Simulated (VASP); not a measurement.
# BPt3 (Pm-3m) in VASP: single point with r2SCAN

Aim: the single point of BPt3 with r2SCAN.

Everything below comes from runs of VASP 6.6.1. Logs are shortened: lines on timing, memory, paths and dates and some standing lists are left out, and cuts for length are marked.

## (1) The cell of the first run

It takes space group Pm-3m (No. 221, cubic). The conventional cell has a = 3.792 Å, b = 3.792 Å, c = 3.792 Å, α = 90.00°, β = 90.00°, γ = 90.00°. B (site symmetry m-3m) has 12 Pt at 2.68 Å within 3.5 Å. Within 3.5 Å of Pt (site symmetry 4/mmm) lie 4 B at 2.68 Å and 8 Pt at 2.68 Å.

## (2) Single point, r2SCAN

Contents of POSCAR:

```
BPt3
1.0
    3.7921368930      0.0000000000      0.0000000000
    0.0000000000      3.7921368930      0.0000000000
    0.0000000000      0.0000000000      3.7921368930
B Pt
1 3
Direct
    0.0000000000      0.0000000000      0.0000000000
    0.0000000000      0.5000000000      0.5000000000
    0.5000000000      0.0000000000      0.5000000000
    0.5000000000      0.5000000000      0.0000000000
```

Contents of INCAR.step1:

```
SYSTEM = BPt3
PREC = Accurate ; ENCUT = 520
ISMEAR = 0 ; SIGMA = 0.1
LREAL = .FALSE. ; LASPH = .TRUE.
NELM = 80 ; NBANDS = 24
GGA = PE ; ALGO = Normal
EDIFF = 1E-4 ; LWAVE = .TRUE.
LCHARG = .FALSE.
```

Contents of INCAR.step2:

```
SYSTEM = BPt3
PREC = Accurate ; ENCUT = 520
EDIFF = 1E-6 ; ISMEAR = 0
SIGMA = 0.1 ; LREAL = .FALSE.
LASPH = .TRUE. ; NELM = 80
ALGO = Normal ; ISIF = 2
LWAVE = .FALSE. ; LCHARG = .FALSE.
METAGGA = R2SCAN ; LMIXTAU = .TRUE.
NBANDS = 24 ; ISTART = 1
```

Contents of KPOINTS:

```
regular mesh
0
G
  12 12 12
  0 0 0
```

Potentials or basis: VASP PAW PBE potentials, release 64 (B, Pt).

Launch:

```
$ cat potpaw_PBE.64/B/POTCAR potpaw_PBE.64/Pt/POTCAR > POTCAR
$ cp INCAR.step1 INCAR
$ mpirun -np 1 vasp_std > vasp.out
$ cp INCAR.step2 INCAR
$ mpirun -np 1 vasp_std > vasp.out
```

OUTCAR:

```text
SYSTEM = BPt3
   PREC = Accurate
   ENCUT = 520
   EDIFF = 1E-6
   ISMEAR = 0
   LREAL = .FALSE.
   LASPH = .TRUE.
   NELM = 80
   ISIF = 2
   METAGGA = R2SCAN
   ISTART = 1

 ion  position               nearest neighbor table
   1  0.000  0.000  0.000-   2 2.68   3 2.68   4 2.68   2 2.68   3 2.68   2 2.68   4 2.68   2 2.68
                             3 2.68   4 2.68   3 2.68   4 2.68
   2  0.000  0.500  0.500-   1 2.68   3 2.68   4 2.68   1 2.68   4 2.68   1 2.68   3 2.68   1 2.68
                             3 2.68   4 2.68   4 2.68   3 2.68
   3  0.500  0.000  0.500-   1 2.68   2 2.68   4 2.68   1 2.68   4 2.68   2 2.68   4 2.68   4 2.68
                             1 2.68   2 2.68   1 2.68   2 2.68
   4  0.500  0.500  0.000-   1 2.68   2 2.68   3 2.68   2 2.68   3 2.68   1 2.68   3 2.68   3 2.68
                             1 2.68   2 2.68   2 2.68   1 2.68

  LATTYP: Found a simple cubic cell.
 ALAT       =     3.7921368930

  Lattice vectors:

 A1 = (   3.7921368930,   0.0000000000,   0.0000000000)
 A2 = (   0.0000000000,   3.7921368930,   0.0000000000)
 A3 = (   0.0000000000,   0.0000000000,   3.7921368930)

Analysis of symmetry for initial positions (statically):
=====================================================================
 Subroutine PRICEL returns:
 Original cell was already a primitive cell.

 Routine SETGRP: Setting up the symmetry group for a
 simple cubic supercell.

 Subroutine GETGRP returns: Found 48 space group operations
 (whereof 48 operations were pure point group operations)
 out of a pool of 48 trial point group operations.

The static configuration has the point symmetry O_h .

Analysis of symmetry for dynamics (positions and initial velocities):
=====================================================================
 Subroutine PRICEL returns:
 Original cell was already a primitive cell.

 Routine SETGRP: Setting up the symmetry group for a
 simple cubic supercell.

 Subroutine GETGRP returns: Found 48 space group operations
 (whereof 48 operations were pure point group operations)
 out of a pool of 48 trial point group operations.

The dynamic configuration has the point symmetry O_h .

 Subroutine INISYM returns: Found 48 space group operations
 (whereof 48 operations are pure point group operations),
 and found     1 'primitive' translations

----------------------------------------------------------------------------------------

                                     Primitive cell

  volume of cell :      54.5321
[... 88 lines left out ...]
   LNONCOLLINEAR =      F non collinear calculations
   LSORBIT =      F    spin-orbit coupling
   LASPH  =      T    aspherical Exc in radial PAW
   ENCUT  =  520.0 eV  38.22 Ry    6.18 a.u.   7.05  7.05  7.05*2*pi/ulx,y,z
   NELM   =     80;   NELMIN=  2; NELMDL=  0     # of ELM steps
   EDIFF  = 0.1E-05   stopping-criterion for ELM
   LREAL  =      F    real-space projection
   EDIFFG = 0.1E-04   stopping-criterion for IOM
   NSW    =      0    number of steps for IOM
   IBRION =     -1    ionic relax: 0-MD 1-quasi-New 2-CG
   NFREE  =      0    steps in history (QN), initial steepest desc. (CG)
   ISIF   =      2    stress and relaxation
   ISYM   =      2    0-nonsym 1-usesym 2-fastsym
   POTIM  = 0.5000    time-step for ionic-motion
   TEBEG  =    0.0;   TEEND  =   0.0 temperature during run
   PSTRESS=    0.0 pullay stress
   NELECT =      33.0000    total number of electrons
   NUPDOWN=      -1.0000    fix difference up-down
   EMIN   =  10.00;   EMAX   =-10.00  energy-range for DOS
   EFERMI =   0.00;   METHOD = LEGACY
   ISMEAR =     0;   SIGMA  =   0.10  broadening in eV -4-tet -1-fermi 0-gaus
   EFERMI_NEDOS =   21; number of points for ismear=-14 and -15
   IALGO  =     38    algorithm
   IMIX   =      4    mixing-type and parameters
     AMIX     =   0.40;   BMIX     =  1.00
     AMIX_MAG =   1.60;   BMIX_MAG =  1.00
  volume/ion in A,a.u.               =      13.63        92.00
  Fermi-wavevector in a.u.,A,eV,Ry     =   1.384721  2.616742 26.088505  1.917451
  Thomas-Fermi vector in A             =   2.509198
   LORBIT       =      0    0 simple, 1 ext, 2 COOP (PROOUT), +10 PAW based schemes
   METAGGA = R2SCAN    functional components
   LHFCALC =     F    Hartree Fock is set to
   AEXX    =    0.0000 exact exchange contribution
   IVDW    =     0    specifies the selected vdW correction
   LEPSILON=     F    determine dielectric tensor
   LRPA    =     F    only Hartree local field effects (RPA)
 non-spin polarized calculation
 Gauss-broadening in eV      SIGMA  =   0.10
  energy-cutoff  :      520.00
  volume of cell :       54.53
 maximum number of plane-waves:      1492
   NGX = 15   NGY = 15   NGZ = 15

 number of electron      32.9999988 magnetization

 Free energy of the ion-electron system (eV)
  ---------------------------------------------------
  ext. energy  EPLUGINS =         0.00000000
  ---------------------------------------------------
  free energy    TOTEN  =      -159.99538593 eV

  energy without entropy =     -159.98397749  energy(sigma->0) =     -159.98968171

 E-fermi :  10.3644     XC(G=0): -14.2082

 val. band max:       10.3508122769   @ k =   0.2500   0.2500   0.0833
 cond. band min:      10.3692256300   @ k =   0.5000   0.1667   0.0833
 fundamental gap:      0.0184133531
 Fermi energy:        10.3644136921

 k-point     1 :       0.0000    0.0000    0.0000
  band No.  band energies     occupation
      1      -1.5619      2.00000
      2       1.6641      2.00000
      3       3.6399      2.00000
      4       3.6399      2.00000
      5       3.6399      2.00000
      6       4.0481      2.00000
[... 637 lines left out ...]
     23      18.9839      0.00000
     24      20.5005      0.00000

 [... further k-points ...]
[... 5 lines left out ...]
  --------------------------------------------------------------------------------------
  -------------------------------------------------------------------------------------
  Total        0.2086671      0.2086671      0.2086671      0.0000000      0.0000000     -0.0000000
  in kB        6.1307336      6.1307336      6.1307336      0.0000000      0.0000000     -0.0000000
  external PRESSURE =       6.1307336 kB  Pullay stress =       0.0000000 kB

 VOLUME and BASIS-vectors are now :
 -----------------------------------------------------------------------------
  energy-cutoff  :      520.00
  volume of cell :       54.53
      direct lattice vectors                 reciprocal lattice vectors
     3.792136893  0.000000000  0.000000000     0.263703560  0.000000000  0.000000000
     0.000000000  3.792136893  0.000000000     0.000000000  0.263703560  0.000000000
     0.000000000  0.000000000  3.792136893     0.000000000  0.000000000  0.263703560

 POSITION                                       TOTAL-FORCE (eV/Angst)
 -----------------------------------------------------------------------------------
      0.00000      0.00000      0.00000         0.000000      0.000000      0.000000
      0.00000      1.89607      1.89607         0.000000      0.000000      0.000000
      1.89607      0.00000      1.89607         0.000000      0.000000      0.000000
      1.89607      1.89607      0.00000         0.000000      0.000000      0.000000
 -----------------------------------------------------------------------------------
    total drift:                                0.000000      0.000000      0.000000

  FREE ENERGIE OF THE ION-ELECTRON SYSTEM (eV)
  ---------------------------------------------------
  free  energy   TOTEN  =      -159.9953859309 eV

  energy  without entropy=     -159.9839774897  energy(sigma->0) =     -159.98968171
```

OUTCAR.step1:

```text
SYSTEM = BPt3
   PREC = Accurate
   ENCUT = 520
   ISMEAR = 0
   LREAL = .FALSE.
   LASPH = .TRUE.
   NELM = 80
[... 879 lines left out ...]
      0.00000      1.89607      1.89607         0.000000      0.000000      0.000000
      1.89607      0.00000      1.89607         0.000000      0.000000      0.000000
      1.89607      1.89607      0.00000         0.000000      0.000000      0.000000
 -----------------------------------------------------------------------------------
    total drift:                                0.000000      0.000000      0.000000

  FREE ENERGIE OF THE ION-ELECTRON SYSTEM (eV)
  ---------------------------------------------------
  free  energy   TOTEN  =       -23.1855009581 eV

  energy  without entropy=      -23.1734077272  energy(sigma->0) =      -23.17945434
```

Run time: 11 min. Hardware: 1 thread of AMD EPYC 7R13, shared host; peak memory 0.21 GiB.

Results:

| Quantity | Value |
| --- | --- |
| Free energy | -159.9954 eV |
| Pressure | 0.6 GPa |

Levels at points of the mesh, in eV from the Fermi level:
```
           k point  band 14  band 15  band 16  band 17  band 18  band 19
(0.00, 0.00, 0.00)    -1.07    -1.07     0.21     0.79     0.79     0.79
(0.50, 0.00, 0.00)    -2.47    -2.07    -0.90     0.80     1.86     3.22
(0.50, 0.50, 0.00)    -2.24    -1.94    -1.57    -1.20     1.55     1.55
(0.50, 0.50, 0.50)    -1.75    -1.75    -0.49     0.25     0.25     0.25
```

Caveat: the PAW data sets were made with another functional, which shifts forces and pressure a little; spin-orbit coupling is left out, which moves the levels of the heavy elements.
